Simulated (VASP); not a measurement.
# ZrPt (R-3m) in VASP: single point with PBE

Aim: the single point of ZrPt with PBE.

Everything below comes from runs of VASP 6.6.1. Logs are shortened: lines on timing, memory, paths and dates and some standing lists are left out, and cuts for length are marked.

## (1) The cell of the first run

Symmetry: R-3m, No. 166, trigonal system. Conventional cell: a = 3.736 Å, b = 3.736 Å, c = 10.306 Å, α = 90.00°, β = 90.00°, γ = 120.00°. Zr (site symmetry -3m) has 6 Pt at 2.76 Å within 3.6 Å. Within 3.6 Å of Pt (site symmetry -3m) lie 6 Zr at 2.76 Å.

## (2) Single point, PBE

The input, INCAR:

```
PREC = Accurate ; ENCUT = 520
EDIFF = 1E-7 ; ISMEAR = 0
SIGMA = 0.1 ; LREAL = F
LASPH = T ; NELM = 100
ALGO = Normal ; ISIF = 2
LWAVE = F ; LCHARG = T
GGA = PE ; LELF = T
LVHAR = T ; NBANDS = 18
```

The input, KPOINTS:

```
regular mesh
0
Gamma
  18 18 18
```

The input, POSCAR:

```
ZrPt
1.0
    1.8678886863      1.0784260359      3.4353740862
   -1.8678886863      1.0784260359      3.4353740862
    0.0000000000     -2.1568520716      3.4353740863
Zr Pt
1 1
Direct
    0.0000000000      0.0000000000      0.0000000000
    0.5000000000      0.5000000000      0.5000000000
```

Potentials or basis: VASP PAW PBE potentials, release 64 (Zr_sv, Pt).

Run with:

```sh
> cat potpaw_PBE.64/Zr_sv/POTCAR potpaw_PBE.64/Pt/POTCAR > POTCAR
> mpirun -np 1 vasp_std > vasp.out
```

OUTCAR:

```text
PREC = Accurate
   ENCUT = 520
   EDIFF = 1E-7
   ISMEAR = 0
   LREAL = F
   LASPH = T
   NELM = 100
   ISIF = 2
   GGA = PE

 ion  position               nearest neighbor table
   1  0.000  0.000  0.000-   2 2.76   2 2.76   2 2.76   2 2.76   2 2.76   2 2.76
   2  0.500  0.500  0.500-   1 2.76   1 2.76   1 2.76   1 2.76   1 2.76   1 2.76

  LATTYP: Found a trigonal (rhomboedric) cell.
 ALAT       =     4.0563291251
 COS(alpha) =     0.5759026027

  Lattice vectors:

 A1 = (   1.8678886863,   1.0784260359,   3.4353740862)
 A2 = (  -1.8678886863,   1.0784260359,   3.4353740862)
 A3 = (   0.0000000000,  -2.1568520716,   3.4353740863)

Analysis of symmetry for initial positions (statically):
=====================================================================
 Subroutine PRICEL returns:
 Original cell was already a primitive cell.

 Routine SETGRP: Setting up the symmetry group for a
 trigonal (rhombohedral) supercell.

 Subroutine GETGRP returns: Found 12 space group operations
 (whereof 12 operations were pure point group operations)
 out of a pool of 12 trial point group operations.

The static configuration has the point symmetry D_3d.

Analysis of symmetry for dynamics (positions and initial velocities):
=====================================================================
 Subroutine PRICEL returns:
 Original cell was already a primitive cell.

 Routine SETGRP: Setting up the symmetry group for a
 trigonal (rhombohedral) supercell.

 Subroutine GETGRP returns: Found 12 space group operations
 (whereof 12 operations were pure point group operations)
 out of a pool of 12 trial point group operations.

The dynamic configuration has the point symmetry D_3d.

 Subroutine INISYM returns: Found 12 space group operations
 (whereof 12 operations are pure point group operations),
 and found     1 'primitive' translations

----------------------------------------------------------------------------------------

                                     Primitive cell

  volume of cell :      41.5209

  direct lattice vectors                    reciprocal lattice vectors
     1.867888686  1.078426036  3.435374086     0.267681904  0.154546219  0.097029705
    -1.867888686  1.078426036  3.435374086    -0.267681904  0.154546219  0.097029705
     0.000000000 -2.156852072  3.435374086     0.000000000 -0.309092439  0.097029705

  length of vectors
     4.056329125  4.056329125  4.056329125     0.323964349  0.323964349  0.323964349

  position of ions in fractional coordinates (direct lattice)
     0.000000000  0.000000000  0.000000000
     0.500000000  0.500000000  0.500000000

  ion indices of the primitive-cell ions
   primitive index   ion index
                 1           1
                 2           2

----------------------------------------------------------------------------------------

 KPOINTS: regular mesh

Automatic generation of k-mesh.
 Grid dimensions read from file:
 generate k-points for:   18   18   18

 Generating k-lattice:

  Cartesian coordinates                     Fractional coordinates (reciprocal lattice)
     0.014871217  0.008585901  0.005390539     0.055555556 -0.000000000  0.000000000
    -0.014871217  0.008585901  0.005390539    -0.000000000  0.055555556  0.000000000
     0.000000000 -0.017171802  0.005390539    -0.000000000 -0.000000000  0.055555556

  Length of vectors
     0.017998019  0.017998019  0.017998019

  Shift w.r.t. Gamma in fractional coordinates (k-lattice)
     0.000000000  0.000000000  0.000000000

 Subroutine IBZKPT returns following result:
 ===========================================

 Found    580 irreducible k-points:

 Following reciprocal coordinates:
            Coordinates               Weight
  0.000000  0.000000  0.000000      1.000000
  0.055556  0.000000  0.000000      6.000000
  0.111111  0.000000  0.000000      6.000000
  0.166667 -0.000000 -0.000000      6.000000
  0.222222  0.000000  0.000000      6.000000
  0.277778  0.000000 -0.000000      6.000000
[... 16 lines left out ...]
 -0.277778  0.055556  0.000000     12.000000
 -0.222222  0.055556 -0.000000     12.000000
 [... further k-points ...]
   k-points           NKPTS =    580   k-points in BZ     NKDIM =    580   number of bands    NBANDS=     18
   number of dos      NEDOS =    301   number of ions     NIONS =      2
   total plane-waves  NPLWV =  27000
   dimension x,y,z NGX =    30 NGY =   30 NGZ =   30
   dimension x,y,z NGXF=    60 NGYF=   60 NGZF=   60
   ions per type =               1   1
   NGX,Y,Z   is equivalent  to a cutoff of  12.30, 12.30, 12.30 a.u.
   NGXF,Y,Z  is equivalent  to a cutoff of  24.59, 24.59, 24.59 a.u.
 SYSTEM =  unknown system
   PREC   = accura    normal or accurate (medium, high low for compatibility)
   ISTART =      0    job   : 0-new  1-cont  2-samecut
   ICHARG =      2    charge: 1-file 2-atom 10-const
   ISPIN  =      1    spin polarized calculation?
   LNONCOLLINEAR =      F non collinear calculations
   LSORBIT =      F    spin-orbit coupling
   LASPH  =      T    aspherical Exc in radial PAW
   ENCUT  =  520.0 eV  38.22 Ry    6.18 a.u.   7.54  7.54  7.54*2*pi/ulx,y,z
   NELM   =    100;   NELMIN=  2; NELMDL= -5     # of ELM steps
   EDIFF  = 0.1E-06   stopping-criterion for ELM
   LREAL  =      F    real-space projection
   EDIFFG = 0.1E-05   stopping-criterion for IOM
   NSW    =      0    number of steps for IOM
   IBRION =     -1    ionic relax: 0-MD 1-quasi-New 2-CG
   NFREE  =      0    steps in history (QN), initial steepest desc. (CG)
   ISIF   =      2    stress and relaxation
   ISYM   =      2    0-nonsym 1-usesym 2-fastsym
   POTIM  = 0.5000    time-step for ionic-motion
   TEBEG  =    0.0;   TEEND  =   0.0 temperature during run
   PSTRESS=    0.0 pullay stress
   NELECT =      22.0000    total number of electrons
   NUPDOWN=      -1.0000    fix difference up-down
   EMIN   =  10.00;   EMAX   =-10.00  energy-range for DOS
   EFERMI =   0.00;   METHOD = LEGACY
   ISMEAR =     0;   SIGMA  =   0.10  broadening in eV -4-tet -1-fermi 0-gaus
   EFERMI_NEDOS =   21; number of points for ismear=-14 and -15
   IALGO  =     38    algorithm
   IMIX   =      4    mixing-type and parameters
     AMIX     =   0.40;   BMIX     =  1.00
     AMIX_MAG =   1.60;   BMIX_MAG =  1.00
  volume/ion in A,a.u.               =      20.76       140.10
  Fermi-wavevector in a.u.,A,eV,Ry     =   1.324728  2.503374 23.876936  1.754905
  Thomas-Fermi vector in A             =   2.454242
   LORBIT       =      0    0 simple, 1 ext, 2 COOP (PROOUT), +10 PAW based schemes
   GGA     = PE    functional components
   LHFCALC =     F    Hartree Fock is set to
   AEXX    =    0.0000 exact exchange contribution
   IVDW    =     0    specifies the selected vdW correction
   LEPSILON=     F    determine dielectric tensor
   LRPA    =     F    only Hartree local field effects (RPA)
 non-spin polarized calculation
 Gauss-broadening in eV      SIGMA  =   0.10
  energy-cutoff  :      520.00
  volume of cell :       41.52
 maximum number of plane-waves:      1134
   NGX = 15   NGY = 15   NGZ = 15

 number of electron      22.0000001 magnetization

 Free energy of the ion-electron system (eV)
  ---------------------------------------------------
  ext. energy  EPLUGINS =         0.00000000
  ---------------------------------------------------
  free energy    TOTEN  =       -16.19918513 eV

  energy without entropy =      -16.19311567  energy(sigma->0) =      -16.19615040

 E-fermi :   9.1507     XC(G=0): -11.5372

 val. band max:        9.1502372940   @ k =  -0.4444   0.5000   0.4444
 cond. band min:       9.1534914371   @ k =  -0.1111   0.3889   0.1111
 fundamental gap:      0.0032541431
 Fermi energy:         9.1507057191

 k-point     1 :       0.0000    0.0000    0.0000
  band No.  band energies     occupation
      1     -40.4440      2.00000
      2     -18.4340      2.00000
      3     -18.3469      2.00000
      4     -18.3469      2.00000
      5       1.6641      2.00000
      6       4.2261      2.00000
[... 10 lines left out ...]
     17      17.4054      0.00000
     18      18.6959      0.00000

 k-point     2 :       0.0556    0.0000    0.0000
  band No.  band energies     occupation
      1     -40.4435      2.00000
      2     -18.4353      2.00000
      3     -18.3531      2.00000
      4     -18.3487      2.00000
      5       1.7314      2.00000
      6       4.2539      2.00000
[... 10 lines left out ...]
     17      17.5619      0.00000
     18      18.4436      0.00000

 k-point     3 :       0.1111    0.0000    0.0000
  band No.  band energies     occupation
      1     -40.4419      2.00000
      2     -18.4391      2.00000
      3     -18.3708      2.00000
      4     -18.3540      2.00000
      5       1.9309      2.00000
      6       4.3350      2.00000
[... 10 lines left out ...]
     17      17.5289      0.00000
     18      18.3689      0.00000

 k-point     4 :       0.1667   -0.0000   -0.0000
  band No.  band energies     occupation
      1     -40.4396      2.00000
      2     -18.4454      2.00000
      3     -18.3973      2.00000
      4     -18.3619      2.00000
      5       2.2553      2.00000
      6       4.4652      2.00000
[... 10 lines left out ...]
     17      17.4571      0.00000
     18      19.0335      0.00000

 k-point     5 :       0.2222    0.0000    0.0000
  band No.  band energies     occupation
      1     -40.4366      2.00000
      2     -18.4554      2.00000
      3     -18.4274      2.00000
      4     -18.3717      2.00000
      5       2.6905      2.00000
      6       4.6353      2.00000
[... 10 lines left out ...]
     17      18.0228      0.00000
     18      19.8019      0.00000

 k-point     6 :       0.2778    0.0000   -0.0000
  band No.  band energies     occupation
      1     -40.4335      2.00000
      2     -18.4763      2.00000
      3     -18.4487      2.00000
      4     -18.3821      2.00000
      5       3.2107      2.00000
      6       4.8245      2.00000
[... 10 lines left out ...]
     17      18.5001      0.00000
     18      20.4178      0.00000

 k-point     7 :       0.3333   -0.0000   -0.0000
  band No.  band energies     occupation
      1     -40.4306      2.00000
      2     -18.5057      2.00000
      3     -18.4588      2.00000
      4     -18.3918      2.00000
      5       3.7615      2.00000
      6       4.9751      2.00000
[... 10 lines left out ...]
     17      18.5899      0.00000
     18      20.8624      0.00000

 k-point     8 :       0.3889    0.0000   -0.0000
  band No.  band energies     occupation
      1     -40.4282      2.00000
      2     -18.5314      2.00000
      3     -18.4651      2.00000
      4     -18.3997      2.00000
      5       4.2189      2.00000
      6       5.2158      2.00000
[... 10 lines left out ...]
     17      18.4240      0.00000
     18      21.2566      0.00000
[... 229 lines left out ...]
     17      18.2257      0.00000
     18      20.5114      0.00000

 k-point    20 :      -0.4444    0.0556    0.0000
  band No.  band energies     occupation
      1     -40.4263      2.00000
      2     -18.5499      2.00000
      3     -18.4696      2.00000
      4     -18.4083      2.00000
      5       4.5024      2.00000
      6       5.3764      2.00000
[... 10 lines left out ...]
     17      18.2449      0.00000
     18      20.5235      0.00000

 k-point    21 :      -0.3889    0.0556    0.0000
  band No.  band energies     occupation
      1     -40.4274      2.00000
      2     -18.5379      2.00000
      3     -18.4668      2.00000
      4     -18.4041      2.00000
      5       4.3344      2.00000
      6       5.2219      2.00000
[... 10 lines left out ...]
     17      18.3831      0.00000
     18      20.5090      0.00000

 k-point    22 :      -0.3333    0.0556   -0.0000
  band No.  band energies     occupation
      1     -40.4294      2.00000
      2     -18.5161      2.00000
      3     -18.4619      2.00000
      4     -18.3969      2.00000
      5       3.9503      2.00000
      6       4.9578      2.00000
[... 10 lines left out ...]
     17      18.5973      0.00000
     18      20.4162      0.00000

 k-point    23 :      -0.2778    0.0556    0.0000
  band No.  band energies     occupation
      1     -40.4321      2.00000
      2     -18.4874      2.00000
      3     -18.4552      2.00000
      4     -18.3875      2.00000
      5       3.4277      2.00000
      6       4.8329      2.00000
[... 10 lines left out ...]
     17      18.7171      0.00000
     18      19.9750      0.00000

 k-point    24 :      -0.2222    0.0556   -0.0000
  band No.  band energies     occupation
      1     -40.4351      2.00000
      2     -18.4587      2.00000
      3     -18.4438      2.00000
      4     -18.3770      2.00000
      5       2.9031      2.00000
      6       4.7097      2.00000
[... 10 lines left out ...]
     17      18.4114      0.00000
     18      19.4170      0.00000

 [... further k-points ...]

------------------------ aborting loop because EDIFF is reached ----------------------------------------

  FORCE on cell =-STRESS in cart. coord.  units (eV):
  Direction    XX          YY          ZZ          XY          YZ          ZX
  --------------------------------------------------------------------------------------
  -------------------------------------------------------------------------------------
  Total       -0.0215187     -0.0215187     -0.0274540      0.0000000      0.0000000      0.0000000
  in kB       -0.8303486     -0.8303486     -1.0593758      0.0000000      0.0000000      0.0000000
  external PRESSURE =      -0.9066910 kB  Pullay stress =       0.0000000 kB

 VOLUME and BASIS-vectors are now :
 -----------------------------------------------------------------------------
  energy-cutoff  :      520.00
  volume of cell :       41.52
      direct lattice vectors                 reciprocal lattice vectors
     1.867888686  1.078426036  3.435374086     0.267681904  0.154546219  0.097029705
    -1.867888686  1.078426036  3.435374086    -0.267681904  0.154546219  0.097029705
     0.000000000 -2.156852072  3.435374086     0.000000000 -0.309092439  0.097029705

 POSITION                                       TOTAL-FORCE (eV/Angst)
 -----------------------------------------------------------------------------------
      0.00000      0.00000      0.00000        -0.000000     -0.000000      0.000000
      0.00000      0.00000      5.15306         0.000000      0.000000     -0.000000
 -----------------------------------------------------------------------------------
    total drift:                                0.000000      0.000000      0.000000

  FREE ENERGIE OF THE ION-ELECTRON SYSTEM (eV)
  ---------------------------------------------------
  free  energy   TOTEN  =       -16.1991851313 eV

  energy  without entropy=      -16.1931156690  energy(sigma->0) =      -16.19615040
```

Wall time 3.6 min (1 thread of Intel Xeon 6975P-C (Granite Rapids), shared host); peak memory 0.54 GiB.

What came out:

| Property | Result |
| --- | --- |
| Free energy | -16.1992 eV |
| Pressure | -0.1 GPa |
| Band gap on the k mesh | zero (band 11 reaches 11.53 eV, above the bottom of band 12 at 8.18 eV) |

Levels at points of the mesh, in eV from the Fermi level:
```tsv
k point	band 8	band 9	band 10	band 11	band 12	band 13	band 14	band 15
(0.00, 0.00, 0.00)	-4.92	-4.30	-4.30	2.38	2.55	2.55	4.58	4.58
(0.50, 0.00, 0.00)	-3.17	-3.15	-2.76	-1.52	-0.97	-0.17	1.52	2.45
(0.50, 0.50, 0.00)	-4.08	-2.66	-2.55	-0.58	2.12	2.68	2.72	3.38
(0.50, 0.50, 0.50)	-3.50	-3.10	-3.10	-2.44	-0.21	-0.21	1.82	1.82
```

Caveat: spin-orbit coupling is left out, which moves the levels of the heavy elements.
